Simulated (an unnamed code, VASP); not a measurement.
# Cross-check of Te2Mo between VASP and the unnamed code, part 2 of 2

One calculation is typed for both programs; each brings its own data sets. How far apart do they land? The cell is taken from a series of runs on this material, whose earlier steps may have relaxed, scaled, displaced or heated it; both programs get it as it stands.

VASP 6.6.1 and the unnamed code.

So far: Starting point; VASP: zone-centre phonons, PBEsol.

## Step 3: unnamed code: zone-centre phonons, PBEsol

Level of this step: the unnamed code beside VASP: Kohn-Sham DFT, plane waves, PBEsol (unnamed code).

The unnamed code runs on its PAW soft_1 files.

The same cell, functional, mesh and smearing now go to the unnamed code, which takes its cutoff from its data sets.

Input file input.yaml:

```yaml
crystal:
  lattice:
    - [3.4296028271, 0.0, 0.0]
    - [-1.7148014135, 3.1186293317, 0.0]
    - [0.0, 0.0, 30.424]
  atoms:
    - { symbol: Mo, position: [0.0, 0.0, 0.328687878] }
    - { symbol: Te, position: [0.3285070956, 0.6570141911, 0.3886467143] }
    - { symbol: Te, position: [0.6714929044, 0.3429858089, 0.2687290417] }
  periodic: [true, true, false]
kpoints:
  mp_grid: { grid: [15, 15, 1] }
hamiltonian:
  xc: pbesol
  pseudopotentials: { kind: paw, paw: { folder: soft_1 }, xc_functional: pbe }
scf:
  occupations: { method: methfessel_paxton, width: 0.2 }
output:
  eigenvalues: true
phonons:
  method: dfpt
```

Started as:

```sh
dft run input.yaml --threads 4 --pin off --max-ram 16384MiB --backend cpu --events-out ev --progress --plain --runs-dir out
```

Numbers of over 12 decimals in the logs are rounded to 6 here.

The log of the run:

```text
Warning: crystal.symmetry: narrowed to the stabiliser of the run's FFT grids — unitary ops 4 → 2. A phonons.method: dfpt run fills in the rows of the dynamical matrix that it does not solve by its symmetry operations, which is exact only for operations that map its FFT grids onto themselves: filled in by any other, the frequencies could depend on the order in which like atoms are typed, or, by more than the grids' own error, on where the crystal sits among the grids' points. Excluded: 2 operations. The run can therefore solve more perturbations, solve them on more k-points, or both, and cost more. [rest of the remark cut]
Engine: dft, aarch64-unknown-linux-gnu
Pseudopotentials: kind: paw
Pseudopotential: Mo, paw, valence charge 14, recommended cutoff 420 eV (normal), soft_1/Mo.paw
Pseudopotential: Te, paw, valence charge 16, recommended cutoff 420 eV (normal), soft_1/Te.paw
Functional definition: PBEsol
  exchange = pbesol_x
  correlation = pbesol_c
Crystal: 3 atoms, lattice volume = 325.405 Å³
Basis set: ecut = 420 eV, 6291 PW (Γ), exchange–correlation on 48×48×432 points (8 copies of the dense FFT grid, shifted against one another)
Bands: 28, of which v1, the nominal top of the filled ones, is band 23 counted from 1 (22 counted from 0)
Symmetry: 4 space group operations
k-points: 64 of 225 (irreducible under 2 space group operations, time reversal used)
Non-local potential: Mo, projectors of the file, l = 0: 3, l = 1: 2, l = 2: 2, l = 3: 1
Non-local potential: Te, projectors of the file, l = 0: 2, l = 1: 2, l = 2: 2, l = 3: 1
PAW form: soft (Blöchl's): semilocal exchange-correlation on the pseudo side does not see the compensation charge
PAW frozen core: Mo, regenerated for the run's functional, and the local potential with it (the file was generated under x = pbe(κ = 0.804, μ = 0.219515), c = pbe(β = 0.066725))
PAW frozen core: Te, regenerated for the run's functional, and the local potential with it (the file was generated under x = pbe(κ = 0.804, μ = 0.219515), c = pbe(β = 0.066725))
PAW one-centre angular grid: Mo, 590 points (default); XC on 64 Gauss nodes
PAW one-centre angular grid: Te, 590 points (default); XC on 64 Gauss nodes
Initial density: superposition of atomic densities (neutral atoms: chi_scale 0, normalization atom)
Initial wavefunctions: pseudopotential atomic-orbital guess
Functional: x = pbesol(κ = 0.804, μ = 0.123457), c = pbesol(β = 0.046)
SCF iter   1: F=—  HF=-18701.648303 eV  |F-HF|=—  |Δ(HF+E_count)|=         —  Δρ=2.41e-2  dr2=2.61e0  ethr=3.10e-3  ⟨swp⟩=15.3  Hψ=13670  notcnv=0
preconditioner: auto → LDOS  [metal: Δε(μ)=0.042 eV  Ē_g=7.614 eV  σ=0.200 eV  W_gap=0.17  n_scr=18 (ndim 8)  ℏωp=8.7 eV  f_vac=0.738  D(μ)=1.23/eV (n_scr^D=8)  β→1.0]
SCF iter   2: F=—  HF=-18701.294559 eV  |F-HF|=—  |Δ(HF+E_count)|=   3.54e-1  S|Δr|=    0.00e0  Δρ=1.87e-2  dr2=1.52e0  ethr=3.10e-3  ⟨swp⟩=4.0  Hψ=4961  notcnv=0
SCF iter   3: F=—  HF=-18700.923838 eV  |F-HF|=—  |Δ(HF+E_count)|=   3.71e-1  S|Δr|=    0.00e0  Δρ=3.46e-3  dr2=5.76e-2  ethr=3.10e-3  ⟨swp⟩=4.2  Hψ=4742  notcnv=0
SCF iter   4: F=—  HF=-18700.912954 eV  |F-HF|=—  |Δ(HF+E_count)|=   1.09e-2  S|Δr|=    0.00e0  Δρ=5.80e-4  dr2=1.15e-3  ethr=1.25e-4  ⟨swp⟩=3.8  Hψ=4241  notcnv=0
SCF iter   5: F=—  HF=-18700.912838 eV  |F-HF|=—  |Δ(HF+E_count)|=   1.16e-4  S|Δr|=    0.00e0  Δρ=1.90e-4  dr2=2.92e-4  ethr=2.50e-6  ⟨swp⟩=3.5  Hψ=4071  notcnv=0
SCF iter   6: F=—  HF=-18700.912815 eV  |F-HF|=—  |Δ(HF+E_count)|=   2.27e-5  S|Δr|=    0.00e0  Δρ=4.75e-5  dr2=9.25e-6  ethr=6.34e-7  ⟨swp⟩=3.8  Hψ=3937  notcnv=0
SCF iter   7: F=—  HF=-18700.912820 eV  |F-HF|=—  |Δ(HF+E_count)|=   5.07e-6  S|Δr|=    0.00e0  Δρ=1.19e-5  dr2=3.19e-7  ethr=2.01e-8  ⟨swp⟩=3.9  Hψ=4210  notcnv=0
SCF iter   8: F=—  HF=-18700.912911 eV  |F-HF|=—  |Δ(HF+E_count)|=   9.12e-5  S|Δr|=    0.00e0  Δρ=2.20e-6  dr2=1.38e-8  ethr=6.94e-10  ⟨swp⟩=3.9  Hψ=4475  notcnv=0
SCF iter   9: F=—  HF=-18700.912911 eV  |F-HF|=—  |Δ(HF+E_count)|=   3.64e-8  S|Δr|=    0.00e0  Δρ=5.49e-7  dr2=1.13e-9  ethr=2.99e-11  ⟨swp⟩=3.7  Hψ=4252  notcnv=0
SCF iter  10: F=—  HF=-18700.912911 eV  |F-HF|=—  |Δ(HF+E_count)|=   3.87e-9  S|Δr|=    0.00e0  Δρ=1.89e-7  dr2=1.31e-10  ethr=2.45e-12  ⟨swp⟩=3.3  Hψ=3948  notcnv=0
SCF iter  11: F=-18700.912911 eV  HF=-18700.912911 eV  |F-HF|=2.51e-10  |Δ(HF+E_count)|=   1.47e-9  S|Δr|=    0.00e0  Δρ=5.16e-8  dr2=9.07e-12  ethr=1.00e-12  ⟨swp⟩=15.5  Hψ=17474  notcnv=0
SCF 1 converged in 11 iterations: F = -18700.912911 eV  dr2 = 9.07e-12
  greatest PAW one-centre occupation: 0.998 electrons in one spin orbital (limit 2), on the Mo atom at site 0 (counted from 0), in its partial waves of l = 0
DFPT response loops at Γ: preconditioner auto → none (partly filled bands, converged f_vac=0.743); β = 0.50; Broyden in place of MSR1
SCF converged after 11 iterations
Stability not checked: this state was not tested for a lower state beside it, because cold or Methfessel-Paxton smearing, or corrected tetrahedra, fill the levels in a way that the test cannot read (fill_not_monotonic; see scf.lower_state_search)
Free energy (F): -18700.912911 eV
Harris-Foulkes:  -18700.912911 eV  (|F-HF|=2.51e-10)
Internal energy: -18700.916096 eV  (E = F + TS)
E sigma→0 (E₀):  -18700.913707 eV
Entropy (-TS):   0.003184 eV (1.061 meV/atom)
Fermi energy:    -4.251162 eV
Step filling:    the computed levels leave a gap of 0.0590 eV = 0.3 smearing widths at the electron count; against every level under it full and every level over it empty, smearing changes F+E_penalty+E_count by +1.329 meV and its σ→0 estimate by +0.533 meV
--- Per-component energies (eV) ---
  E_band       = -1364.018919
  E_kinetic    = 767.645180
  E_local      = -107002.958822  (includes V_loc(G=0)·N_el)
  E_nonlocal   = 288.998704
  E_hartree    = 52980.002370
  E_xc         = -417.754334
  E_vxc        = -422.375835  (∫ρ·V_xc dr)
  E_paw        = -12342.887105  (= ΣΔE_a)
  E_vpaw       = -955.332767  (= ΣTr[D̂ρ^β])
  E_aug_tail   = 0.000216  (compensation charges beyond the density's cutoff)
  E_ewald      = 47025.078773
  E_core_change = 0.958922  (= ΣΔE_core)
  E_smearing   = 0.003184  (= −TS)
  E_closure    = -0.000000  (closes the sum)
  Σ components = -18700.912911   (vs F -18700.912911, Δ=0.00e0)
--- Band table (eV; the first three rows and the last of 64) ---
  k-point 0: bands = [... 19 lower, -6.6924, -5.5366, -5.2826, -4.9310, -3.2314, -2.7140, -0.8535 (-0.8536°), -0.6354, ... 1 higher]
  k-point 1: bands = [... 19 lower, -6.6408, -5.5528, -5.4377, -5.0037, -3.4297, -2.6832, -1.3036 (-1.3036°), -0.6439, ... 1 higher]
  k-point 2: bands = [... 19 lower, -6.5095, -5.9515, -5.5400, -5.1606, -3.7223, -2.6546, -2.0793, -0.8533, ... 1 higher]
  k-point 63: bands = [... 19 lower, -7.7250, -7.4850, -6.7529, -4.5826, -4.1981, -3.1536, -2.8823, -1.1127, ... 1 higher]
  ° read free of the cell's end (the report's vacuum.weakly_bound_levels)
--- Phonons (Γ-DFPT): 9 representative perturbations + reference, on 64 of 225 k-points (Σ response iterations 37) ---
  ASR residual: 1.082e-4 → 0.000e0 eV/Å²; symmetrization residual: 5.960e-5 eV/Å²
  The last average, over the group as it would stand without the narrowing to the FFT grids, took up to 3.187e-5 eV/Å² of the zone centre's force constants
  ASR residual per site (eV/Å²): 9.59e-5 8.57e-5 1.08e-4
  Γ frequencies (cm⁻¹): 0.00 0.00 0.00 110.95 113.46 159.22 164.11 177.59 251.52
  non-analytic LO–TO correction: not included (Born effective charges unavailable; polar crystals: no LO–TO splitting at Γ)
```

It took 2.8 min on 4 threads of Arm Neoverse V1, shared host; peak memory 2.1 GiB.

## Step 4: Comparison

Known differences besides the potentials themselves: the unnamed code cuts the interaction across the vacuum, VASP repeats the sheet without a dipole correction; the data sets hold 46 valence electrons in the unnamed code (on its PAW soft_1 files) and 26 in VASP; the cutoff is 420 eV in the unnamed code and 500 eV in VASP; the unnamed code makes its cores anew for this functional, VASP keeps those of its PBE data sets. Total energies have different zeros and are not compared.

The two programs side by side:

| quantity | unnamed code | VASP | difference |
| --- | --- | --- | --- |
| optical mode 1 (cm⁻¹) | 111.0 | 111.0 | -0.07 % |
| optical mode 2 (cm⁻¹) | 113.5 | 113.7 | -0.25 % |
| optical mode 3 (cm⁻¹) | 159.2 | 159.7 | -0.29 % |
| optical mode 4 (cm⁻¹) | 164.1 | 164.3 | -0.09 % |
| optical mode 5 (cm⁻¹) | 177.6 | 177.8 | -0.09 % |
| optical mode 6 (cm⁻¹) | 251.5 | 252.5 | -0.38 % |

Modes are paired by rising frequency, not by their patterns, so a pair may set unlike modes beside each other; they are those without the splitting of longitudinal modes. Where the cell holds vacuum, a pressure given here is an average over it and none of the material.

## Step 5: Outcome

```
r.m.s. difference of the optical zone-centre modes, each program's sorted by frequency (zone-centre phonons, PBEsol) : 0.46 cm⁻¹
```

The r.m.s. difference of the optical zone-centre modes, each program's sorted by frequency is 0.46 cm⁻¹ (zone-centre phonons, PBEsol). The data sets hold unlike numbers of valence electrons (46 in the unnamed code and 26 in VASP), so part of the differences may come from the potentials. How closely two codes agree says nothing of how well the functional describes the real material.

[Lines on the potential files, build, host, timing and source positions are cut from VASP's logs without a mark.]

[Logs are printed without paths, hosts, clocks, repeated set-up lines and the standing remarks that a program may print on its own settings, such as how far it seeks lower states.]

[Hosts, paths, dates, database ids (printed as entryN), source tags and the programs' standing remarks are cut or masked in the printed files.]

[VASP runs that did not converge can be left out without a line of their own.]
